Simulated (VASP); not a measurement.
Input:

```
HfB2
1.0
    1.57070    -2.72052     0.00000
    1.57070     2.72052     0.00000
    0.00000     0.00000     3.49139
Hf B
1 2
Direct
  0.00000   0.00000   0.00000
  0.33333   0.66667   0.50000
  0.66667   0.33333   0.50000
```

Computed with PBE GGA, VASP's PBE PAW potentials (set 64) (plane waves; VASP). Settings: 600 eV cut-off, 10×10×8 Γ-centred mesh, first-order Methfessel-Paxton smearing of 0.10 eV, potentials Hf_pv B.

Unless said otherwise, spin-orbit coupling is left out, though it shifts the bands of the heavy elements here.

Each row applies one change to this cell, which was relaxed at other settings and keeps the small stress of the first row; at a fixed cut-off the stress holds a Pulay part, so it need not integrate to ΔE exactly. Stress is in GPa, positive when the cell is compressed.

```json
[
 {"change": "none", "ΔE (meV/atom)": "0.0", "σxx": "0.00", "σyy": "0.00", "σzz": "-0.06", "largest shear component, with its sign (GPa)": "0.00", "largest force (eV/Å)": "0.000"},
 {"change": "uniaxial strain of +0.5 % along z", "ΔE (meV/atom)": "0.3", "σxx": "-0.60", "σyy": "-0.60", "σzz": "-2.31", "largest shear component, with its sign (GPa)": "0.00", "largest force (eV/Å)": "0.000"},
 {"change": "biaxial strain of -3.0 % in the xy plane", "ΔE (meV/atom)": "40.2", "σxx": "22.82", "σyy": "22.82", "σzz": "8.55", "largest shear component, with its sign (GPa)": "0.00", "largest force (eV/Å)": "0.000"},
 {"change": "biaxial strain of -2.0 % in the xy plane", "ΔE (meV/atom)": "17.5", "σxx": "14.60", "σyy": "14.60", "σzz": "5.31", "largest shear component, with its sign (GPa)": "0.00", "largest force (eV/Å)": "0.000"},
 {"change": "isotropic strain of +4.0 %", "ΔE (meV/atom)": "100.7", "σxx": "-24.77", "σyy": "-24.77", "σzz": "-21.57", "largest shear component, with its sign (GPa)": "0.00", "largest force (eV/Å)": "0.000"},
 {"change": "isotropic strain of +1.0 %", "ΔE (meV/atom)": "…", "σxx": "…", "σyy": "…", "σzz": "…", "largest shear component, with its sign (GPa)": "…", "largest force (eV/Å)": "…"},
 {"change": "biaxial strain of +3.0 % in the xz plane", "ΔE (meV/atom)": "33.4", "σxx": "-18.67", "σyy": "-4.93", "σzz": "-15.08", "largest shear component, with its sign (GPa)": "0.00", "largest force (eV/Å)": "0.024"},
 {"change": "atom 2 (B) moved by 0.075 Å along z", "ΔE (meV/atom)": "…", "σxx": "…", "σyy": "…", "σzz": "…", "largest shear component, with its sign (GPa)": "…", "largest force (eV/Å)": "…"}
]
```

Q: What belongs in the gaps?

A: 
- atom 2 (B) moved by 0.075 Å along z, ΔE (meV/atom): 8.8
- atom 2 (B) moved by 0.075 Å along z, σxx: 0.38
- atom 2 (B) moved by 0.075 Å along z, σyy: 0.38
- atom 2 (B) moved by 0.075 Å along z, σzz: 0.20
- atom 2 (B) moved by 0.075 Å along z, largest shear component, with its sign (GPa): 0.00
- atom 2 (B) moved by 0.075 Å along z, largest force (eV/Å): 0.713
- isotropic strain of +1.0 %, ΔE (meV/atom): 6.8
- isotropic strain of +1.0 %, σxx: -7.43
- isotropic strain of +1.0 %, σyy: -7.43
- isotropic strain of +1.0 %, σzz: -6.62
- isotropic strain of +1.0 %, largest shear component, with its sign (GPa): 0.00
- isotropic strain of +1.0 %, largest force (eV/Å): 0.000

Failed runs are left out, and for metals the shear rows, which the mesh's noise covers.

The compound is HfB2 in the AlB2 type structure.
